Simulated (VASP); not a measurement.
## SrGeC: structure and properties in VASP

What structure does SrGeC take at this level, and what are its properties? The steps: rough relaxation of the start cell, relaxing cell and atoms (BLYP), second relaxation, single point with fields (BLYP), band structure (BLYP) and density of states (BLYP). The cell is invented: it takes the structure of a Materials Project entry for SrSiGe (space group 187 there), with some of its atoms replaced by other elements, volume scaled by an estimate. It may not be a known or stable phase. The atoms of the start are displaced at random from the sites of a P-6m2 cell.

Program: VASP 6.6.1. Level of theory: BLYP; plane waves and PAW (Sr_sv, Ge_d, C); invented cell. Results are calculated unless marked as measured.

### Step 1. The starting structure

Before any relaxation, the start is as follows. The structure is triclinic, space group P1 (No. 1). The conventional cell has a = 4.194 Å, b = 4.194 Å, c = 4.385 Å, α = 90.00°, β = 90.00°, γ = 120.00°. Nearest to Sr lie 6 Ge at 3.25 to 3.29 Å and 6 C at 3.25 to 3.28 Å. Nearest to Ge lie 3 C at 2.41 to 2.44 Å and 6 Sr at 3.25 to 3.29 Å. Nearest to C lie 3 Ge at 2.41 to 2.44 Å and 6 Sr at 3.25 to 3.28 Å. It derives from SrSiGe. it takes the structure of a Materials Project entry for SrSiGe (space group 187 there), with some of its atoms replaced by other elements, volume scaled by an estimate. Farther neighbours are not listed.

Structure file:

```xyz
3
Lattice="4.1940 0.0000 0.0000 -2.0970 3.6321 0.0000 0.0000 0.0000 4.3849" Properties=species:S:1:pos:R:3 pbc="T T T"
Sr    2.0967    1.2240    0.0064
Ge   -0.0161   -0.0089    2.1934
C    -0.0093    2.4272    2.2041
```

### Step 2. Rough relaxation of the start cell

The start is only an estimate, so a cheap relaxation brings it near a minimum before any careful run. BLYP comes from molecular chemistry and underbinds dense solids.

INCAR

```
SYSTEM = SrGeC
PREC = Normal
ENCUT = 520
EDIFF = 1E-05
NELM = 60
ISMEAR = -1
SIGMA = 0.05
LREAL = .FALSE.
ALGO = Fast
GGA = B5
ALDAX = 1
AGGAX = 1
AGGAC = 1
ALDAC = 0
NBANDS = 20
LORBIT = 11
LWAVE = .FALSE.
LCHARG = .FALSE.
IBRION = 2
NSW = 40
ISIF = 3
EDIFFG = -0.04
```

POSCAR

```
SrGeC
1.0
    4.1939970000      0.0000000000      0.0000000000
   -2.0969990000      3.6321080000      0.0000000000
    0.0000000000      0.0000000000      4.3849260000
Sr Ge C
1 1 1
Direct
    0.6684290000      0.3369810000      0.0014670000
   -0.0050740000     -0.0024480000      0.5002140000
    0.3319100000      0.6682700000      0.5026590000
```

KPOINTS

```
Automatic mesh
0
Gamma
5 5 4
0 0 0
```

The projector-augmented-wave data sets are Sr_sv, Ge_d and C (PBE family, release 64).

On the command line:

```sh
$ mpirun -np 1 vasp_std
```

Log:

```text
[banner, memory and clock lines left out]
running    1 mpi-ranks, on    1 nodes
 distrk:  each k-point on    1 cores,    1 groups
 distr:  one band on    1 cores,    1 groups

 POSCAR found type information on POSCAR SrGeC
 POSCAR found :  3 types and       3 ions
|                                                                             |
|               ----> ADVICE to this user running VASP <----                  |
|                                                                             |
|     You enforced a specific xc type in the INCAR file but a different       |
|     [... a line on the potential file left out ...]
|     I HOPE YOU KNOW WHAT YOU ARE DOING!                                     |
|                                                                             |

 LDA part: xc-table for (Slater(with rela. corr.)+VWN5), standard interpolation
 POSCAR, INCAR and KPOINTS ok, starting setup
 FFT: planning ... GRIDC
 FFT: planning ... GRID_SOFT
 FFT: planning ... GRID
 WAVECAR not read
 entering main loop
       N       E                     dE             d eps       ncg     rms          rms(c)
DAV:   1     0.222518925576E+03    0.22252E+03   -0.14234E+04  2380   0.250E+03
DAV:   2     0.174767312560E+02   -0.20504E+03   -0.19802E+03  2124   0.624E+02
DAV:   3    -0.105180241307E+02   -0.27995E+02   -0.27537E+02  2524   0.134E+02
DAV:   4    -0.127070918637E+02   -0.21891E+01   -0.21807E+01  3592   0.309E+01
DAV:   5    -0.127396155203E+02   -0.32524E-01   -0.32500E-01  2652   0.340E+00    0.132E+01
RMM:   6    -0.121033597787E+02    0.63626E+00   -0.29373E+00  2342   0.753E+00    0.115E+01
RMM:   7    -0.117775365223E+02    0.32582E+00   -0.33650E-01  2384   0.323E+00    0.728E+00
RMM:   8    -0.117952438067E+02   -0.17707E-01   -0.14899E-01  2432   0.221E+00    0.115E+00
RMM:   9    -0.117724716443E+02    0.22772E-01   -0.41249E-02  2603   0.101E+00    0.273E-01
RMM:  10    -0.117739014445E+02   -0.14298E-02   -0.13167E-02  2826   0.487E-01    0.269E-01
RMM:  11    -0.117742921006E+02   -0.39066E-03   -0.45858E-03  2530   0.266E-01    0.182E-01
RMM:  12    -0.117750001636E+02   -0.70806E-03   -0.28669E-03  2201   0.259E-01    0.171E-01
RMM:  13    -0.117748735716E+02    0.12659E-03   -0.29455E-03  2213   0.183E-01    0.115E-01
RMM:  14    -0.117750259409E+02   -0.15237E-03   -0.17023E-03  2270   0.158E-01    0.275E-02
RMM:  15    -0.117751408790E+02   -0.11494E-03   -0.12760E-03  2224   0.123E-01    0.238E-02
RMM:  16    -0.117752129536E+02   -0.72075E-04   -0.85510E-04  2138   0.103E-01    0.163E-02
RMM:  17    -0.117752934083E+02   -0.80455E-04   -0.81118E-04  1845   0.877E-02    0.255E-02
RMM:  18    -0.117753367926E+02   -0.43384E-04   -0.53134E-04  1917   0.824E-02    0.147E-02
RMM:  19    -0.117753909918E+02   -0.54199E-04   -0.57109E-04  1730   0.718E-02    0.165E-02
RMM:  20    -0.117754247190E+02   -0.33727E-04   -0.35648E-04  1640   0.663E-02    0.147E-02
RMM:  21    -0.117754607232E+02   -0.36004E-04   -0.38264E-04  1594   0.662E-02    0.186E-02
RMM:  22    -0.117754849796E+02   -0.24256E-04   -0.25497E-04  1575   0.621E-02    0.192E-02
RMM:  23    -0.117755104492E+02   -0.25470E-04   -0.26887E-04  1596   0.567E-02    0.228E-02
RMM:  24    -0.117755273568E+02   -0.16908E-04   -0.18172E-04  1552   0.530E-02    0.237E-02
RMM:  25    -0.117755441541E+02   -0.16797E-04   -0.18967E-04  1567   0.498E-02    0.224E-02
RMM:  26    -0.117755546048E+02   -0.10451E-04   -0.12948E-04  1576   0.442E-02    0.199E-02
RMM:  27    -0.117755653196E+02   -0.10715E-04   -0.12630E-04  1600   0.422E-02    0.192E-02
RMM:  28    -0.117755735470E+02   -0.82274E-05   -0.94545E-05  1549   0.400E-02
   1 F= -.11775574E+02 E0= -.11769162E+02  d E =-.117756E+02
 curvature:   0.00 expect dE= 0.000E+00 dE for cont linesearch  0.000E+00
 trial: gam= 0.00000 g(F)=  0.418E-03 g(S)=  0.349E+00 ort = 0.000E+00 (trialstep = 0.100E+01)
 search vector abs. value=  0.350E+00
 bond charge predicted
       N       E                     dE             d eps       ncg     rms          rms(c)
DAV:   1    -0.145694548810E+02   -0.27939E+01   -0.51797E+01  2316   0.802E+01    0.116E+01
RMM:   2    -0.126073588222E+02    0.19621E+01   -0.38080E+00  2326   0.214E+01    0.519E+00
RMM:   3    -0.120044941098E+02    0.60286E+00   -0.13777E+00  2275   0.105E+01    0.184E+00
RMM:   4    -0.119944858136E+02    0.10008E-01   -0.26114E-01  2567   0.464E+00    0.131E+00
RMM:   5    -0.119969815722E+02   -0.24958E-02   -0.96473E-02  2673   0.262E+00    0.435E-01
RMM:   6    -0.119984993334E+02   -0.15178E-02   -0.18238E-02  2806   0.123E+00    0.225E-01
RMM:   7    -0.119992661980E+02   -0.76686E-03   -0.69731E-03  3056   0.696E-01    0.132E-01
RMM:   8    -0.119994337345E+02   -0.16754E-03   -0.21917E-03  2976   0.416E-01    0.531E-02
RMM:   9    -0.119995646535E+02   -0.13092E-03   -0.12210E-03  3109   0.265E-01    0.188E-02
RMM:  10    -0.119996656171E+02   -0.10096E-03   -0.90010E-04  2801   0.189E-01    0.104E-02
RMM:  11    -0.119997391335E+02   -0.73516E-04   -0.66534E-04  2554   0.150E-01    0.342E-03
RMM:  12    -0.119997987346E+02   -0.59601E-04   -0.53834E-04  2498   0.134E-01    0.443E-03
RMM:  13    -0.119998477854E+02   -0.49051E-04   -0.43945E-04  2482   0.124E-01    0.157E-03
RMM:  14    -0.119998883764E+02   -0.40591E-04   -0.36889E-04  2470   0.115E-01    0.315E-03
RMM:  15    -0.119999225351E+02   -0.34159E-04   -0.30774E-04  2369   0.105E-01    0.429E-03
RMM:  16    -0.119999511363E+02   -0.28601E-04   -0.25871E-04  2375   0.979E-02    0.353E-03
RMM:  17    -0.119999777850E+02   -0.26649E-04   -0.24293E-04  2286   0.916E-02    0.357E-03
RMM:  18    -0.119999982627E+02   -0.20478E-04   -0.18451E-04  2221   0.851E-02    0.400E-03
   2 F= -.12000064E+02 E0= -.11990332E+02  d E =-.224491E+00
[...]
WARNING in EDDRMM: call to ZHEGV failed, returncode =   6  3     10
[...]
WARNING in EDDRMM: call to ZHEGV failed, returncode =   6  3     11
[... from here on, the cycles between the ionic steps are left out ...]
   3 F= -.12019860E+02 E0= -.12010255E+02  d E =-.244287E+00
[...]
WARNING in EDDRMM: call to ZHEGV failed, returncode =   6  3     14
   4 F= -.12020303E+02 E0= -.12011090E+02  d E =-.244730E+00
   5 F= -.12052276E+02 E0= -.12043827E+02  d E =-.319722E-01
[...]
WARNING in EDDRMM: call to ZHEGV failed, returncode =   8  4     12
   6 F= -.12054424E+02 E0= -.12045865E+02  d E =-.341201E-01
   7 F= -.12055267E+02 E0= -.12046819E+02  d E =-.349632E-01
[...]
WARNING in EDDRMM: call to ZHEGV failed, returncode =   8  4     14
   8 F= -.12055288E+02 E0= -.12046854E+02  d E =-.349843E-01
   9 F= -.12055266E+02 E0= -.12046840E+02  d E =-.349621E-01
 curvature:  -1.11 expect dE=-0.903E-03 dE for cont linesearch -0.642E-04
 ZBRENT: accuracy reached
 trial: gam=-0.05701 g(F)=  0.178E-03 g(S)=  0.636E-03 ort = 0.176E-02 (trialstep = 0.116E+01)
 search vector abs. value=  0.788E-03
 bond charge predicted
       N       E                     dE             d eps       ncg     rms          rms(c)
DAV:   1    -0.120616691376E+02   -0.63982E-02   -0.15447E-01  2612   0.509E+00    0.510E-01
RMM:   2    -0.120570184697E+02    0.46507E-02   -0.96778E-03  2307   0.106E+00    0.258E-01
RMM:   3    -0.120555197241E+02    0.14987E-02   -0.46376E-03  2285   0.678E-01    0.119E-01
RMM:   4    -0.120555262978E+02   -0.65738E-05   -0.78846E-04  2509   0.262E-01    0.516E-02
RMM:   5    -0.120555414239E+02   -0.15126E-04   -0.27856E-04  2744   0.125E-01    0.226E-02
RMM:   6    -0.120555454546E+02   -0.40307E-05   -0.42695E-05  1925   0.509E-02
  10 F= -.12055545E+02 E0= -.12047065E+02  d E =-.279937E-03
 trial-energy change:   -0.000280  1 .order   -0.000278   -0.000832    0.000276
 step:   0.8739(harm=  0.8739)  dis= 0.00086  next Energy=   -12.055578 (dE=-0.312E-03)
 reached required accuracy - stopping structural energy minimisation
```

Wall time 3.1 min (1 MPI rank of Intel Xeon Platinum 8375C at 2.90GHz (Ice Lake), shared host); peak memory 0.2 GiB.

Lines that name or quote the potential files are left out of all logs, and their timing lines are given in words.

From OUTCAR (step 2):

```text
ion  position               nearest neighbor table
   1  0.668  0.337  0.001-   2 3.25   2 3.25   3 3.25   2 3.26   3 3.26   3 3.27   2 3.27   3 3.27
                             3 3.27   3 3.28   2 3.28   2 3.29
   2  0.995  0.998  0.500-   3 2.41   3 2.42   3 2.44   1 3.25   1 3.25   1 3.26   1 3.27   1 3.28
                             1 3.29
   3  0.332  0.668  0.503-   2 2.41   2 2.42   2 2.44   1 3.25   1 3.26   1 3.27   1 3.27   1 3.27
                             1 3.28

  LATTYP: Found a hexagonal cell.
 ALAT       =     4.1939970000
 C/A-ratio  =     1.0455243530

 Subroutine GETGRP returns: Found  1 space group operations
 (whereof  1 operations were pure point group operations)

The static configuration has the point symmetry C_1 .

 Found     51 irreducible k-points:

   k-points           NKPTS =     51   k-points in BZ     NKDIM =     51   number of bands    NBANDS=     20

   dimension x,y,z NGX =    24 NGY =   24 NGZ =   24
   dimension x,y,z NGXF=    48 NGYF=   48 NGZF=   48

   ENCUT  =  520.0 eV  38.22 Ry    6.18 a.u.   7.80  7.80  8.15*2*pi/ulx,y,z

   NELECT =      28.0000    total number of electrons

 k-points in reciprocal lattice and weights: Automatic mesh
   0.00000000  0.00000000  0.00000000       0.010
   0.20000000  0.00000000  0.00000000       0.020
   0.00000000  0.20000000  0.00000000       0.020
  -0.20000000  0.20000000  0.00000000       0.020
   0.40000000  0.00000000  0.00000000       0.020
   0.00000000  0.40000000  0.00000000       0.020
  -0.40000000  0.40000000  0.00000000       0.020
   0.20000000  0.20000000  0.00000000       0.020
  -0.20000000  0.40000000  0.00000000       0.020
[...]
-0.20000000 -0.40000000  0.50000000       0.020
   0.40000000  0.40000000  0.50000000       0.020

 average (electrostatic) potential at core
       1 -36.6214       2 -74.0387       3 -50.1135

 E-fermi :   4.9878

 k-point     1 :       0.0000    0.0000    0.0000
  band No.  band energies     occupation
    ...
     10      -7.3714      2.00000
     11       2.1182      2.00000
     12       2.4405      2.00000
     13       2.8671      2.00000
     14       2.8827      2.00000
     15       5.1528      0.07109
     16       8.0422      0.00000
     17       8.1707      0.00000
     18       8.8376      0.00000
     19       9.7963      0.00000
    ...

 k-point     2 :       0.2000    0.0000    0.0000
  band No.  band energies     occupation
    ...
     10      -6.8850      2.00000
     11      -0.3753      2.00000
     12       2.4400      2.00000
     13       2.4912      2.00000
     14       4.5094      1.99986
     15       5.9447      0.00000
     16       7.6439      0.00000
     17       7.6659      0.00000
     18       8.8564      0.00000
     19       9.1072      0.00000
    ...

 k-point     3 :       0.0000    0.2000    0.0000
  band No.  band energies     occupation
    ...
     10      -6.9008      2.00000
     11      -0.3852      2.00000
     12       2.4819      2.00000
     13       2.4858      2.00000
     14       4.5651      1.99957
     15       5.9384      0.00000
     16       7.5972      0.00000
     17       7.6169      0.00000
     18       8.9238      0.00000
     19       9.0743      0.00000
    ...

  Total       -0.1171387     -0.0529657     -0.0297551     -0.0238274     -0.0003722     -0.0002033
  in kB       -3.1697431     -1.4332377     -0.8051654     -0.6447637     -0.0100728     -0.0055012
  external PRESSURE =      -1.8027154 kB  Pullay stress =       0.0000000 kB

  energy-cutoff  :      520.00
  volume of cell :       59.21
      direct lattice vectors                 reciprocal lattice vectors
     3.832322302 -0.015460996 -0.000010429     0.261542555  0.149755432  0.000001995
    -1.929554659  3.369898835  0.000000014     0.001199950  0.297431887  0.000001575
    -0.000021168 -0.000024249  4.595285455     0.000000594  0.000000339  0.217614338

 POSITION                                       TOTAL-FORCE (eV/Angst)
 -----------------------------------------------------------------------------------
      1.90906      1.12247      0.00462         0.012736      0.022644     -0.006277
      1.89280      3.35333      2.29955         0.003924      0.003069     -0.008691
     -0.01990      2.24257      2.31104        -0.016659     -0.025713      0.014968
 -----------------------------------------------------------------------------------
    total drift:                               -0.003279     -0.006546      0.003623

  FREE ENERGIE OF THE ION-ELECTRON SYSTEM (eV)
  ---------------------------------------------------
  free  energy   TOTEN  =       -12.0555454546 eV

  energy  without entropy=      -12.0385837604  energy(sigma->0) =      -12.04706461

 reached required accuracy - stopping structural energy minimisation

 total charge
# of ion       s       p       d       tot
------------------------------------------
    1        2.012   5.791   0.279   8.082
    2        1.163   1.129  10.051  12.343
    3        0.924   1.272   0.000   2.196
--------------------------------------------------
tot          4.099   8.193  10.330  22.621

[... 3 further parts left out ...]
```

CONTCAR:

```
SrGeC
   1.00000000000000
     3.8323223022915704   -0.0154609964281665   -0.0000104288907117
    -1.9295546587107772    3.3698988347347809    0.0000000143067339
    -0.0000211680138017   -0.0000242487145563    4.5952854549236717
  Sr              Ge              C
     1     1     1
Direct
     0.6673950476883552    0.3361481875161775    0.0010064265559856
     0.9972314542022641    0.9996627164371282    0.5004169630596097
     0.3306384981093842    0.6669920960466943    0.5029166103844038
```

The k-mesh is coarse for a metal. This relaxation is a rough one on cheap settings, only to bring the start near its minimum. The PAW data sets were made with PBE, which is usual practice but a small mismatch for other functionals. After so large a change of volume the plane waves of the start cell no longer fit, so the final stress carries a basis-set error.

Step by step:

```
step  energy less that of the first step (eV)  largest force (eV/Å)  pressure (GPa)  volume (Å³)
   1                                   0.0000                0.0713           -5.04        66.80
   2                                  -0.2245                0.0281           -0.52        60.18
   3                                  -0.2443                0.0289            1.30        57.98
   4                                  -0.2447                0.0309            1.80        57.56
   5                                  -0.2767                0.0418            0.76        58.54
   6                                  -0.2788                0.0533            0.01        59.15
   7                                  -0.2797                0.0512            0.10        58.96
   8                                  -0.2797                0.0496            0.11        58.92
   9                                  -0.2797                0.0492            0.31        58.90
  10                                  -0.2800                0.0341           -0.18        59.21
```

```
     cell as run  before   after   change
           a (Å)   4.194   3.832   -8.6 %
           b (Å)   4.194   3.883   -7.4 %
           c (Å)   4.385   4.595   +4.8 %
           γ (°)  120.00  120.03   +0.0 %
volume (Å³/atom)   22.27   19.74  -11.4 %
```

The relaxed structure:

```cif
data_structure
_symmetry_space_group_name_H-M 'P 1'
_symmetry_Int_Tables_number 1
_cell_length_a 3.8324
_cell_length_b 3.8832
_cell_length_c 4.5953
_cell_angle_alpha 90.000
_cell_angle_beta 90.000
_cell_angle_gamma 120.026
_cell_volume 59.21
loop_
_atom_site_label
_atom_site_type_symbol
_atom_site_fract_x
_atom_site_fract_y
_atom_site_fract_z
_atom_site_occupancy
Sr1 Sr 0.66740 0.33615 0.00101 1
Ge2 Ge 0.99723 0.99966 0.50042 1
C3 C 0.33064 0.66699 0.50292 1
```

This step gave:

```
electrons                       : 28
bands                           : 20
irreducible k-points            : 51
symmetry operations             : 1
free energy (TOTEN)             : -12.06 eV
energy at zero smearing         : -12.05 eV
Fermi energy                    : 4.988 eV
pressure                        : -0.1803 GPa
metallic                        : yes
SCF cycles over all ionic steps : 126
```

It ends with a largest force of 0.034 eV/Å and a pressure of -0.18 GPa.

(Part 1 of 3 ends here.)

[Lines on the potential files, build, host, timing and source positions are cut from VASP's logs without a mark.]

[Logs are printed without paths, hosts, clocks, repeated set-up lines and the standing remarks that a program may print on its own settings, such as how far it seeks lower states.]

[Hosts, paths, dates, database ids (printed as entryN), source tags and the programs' standing remarks are cut or masked in the printed files.]

[A measured line is paired with the nearest computed mode of its activity, which favours agreement.]

[In band tables of VASP the shares of atoms and orbitals are scaled to a sum of 1 inside the atoms' spheres.]
